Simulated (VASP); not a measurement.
Consider the following.

```
CELL_PARAMETERS angstrom
     -1.98952     1.98952     4.31975
      1.98952    -1.98952     4.31975
      1.98952     1.98952    -4.31975
ATOMIC_POSITIONS crystal
  Nb 0.00000 0.00000 0.00000
  Nb 0.75000 0.25000 0.50000
  O  0.99593 0.49593 0.50000
  O  0.24593 0.24593 0.00000
  O  0.75407 0.75407 0.00000
  O  0.50407 0.00407 0.50000
```

Method: LDA (Ceperley-Alder, Perdew-Zunger), VASP's LDA PAW potentials (set 64) (plane waves; VASP). Numerical set-up: 520 eV cut-off, 12×12×12 Γ-centred mesh, tetrahedra with Blöchl corrections, potentials Nb_sv O.

The cores are frozen, which limits the accuracy of field gradients.

Task: Give the principal components of the electric field gradient (V/Å²) and the asymmetry η at each nucleus.

Result: 
```csv
atom,Vxx,Vyy,Vzz,η
Nb1,-45.7,-45.7,91.4,0.00
Nb2,-45.7,-45.7,91.4,0.00
O3,-25.8,-8.7,34.5,0.49
O4,-25.8,-8.7,34.5,0.49
O5,-25.8,-8.7,34.5,0.49
O6,-25.8,-8.7,34.5,0.49
```

The structure comes from a computed database's NbO2 entry (I4_1/amd); how it stands against other phases isn't given here. It was relaxed first, which changed the volume by -6 %.
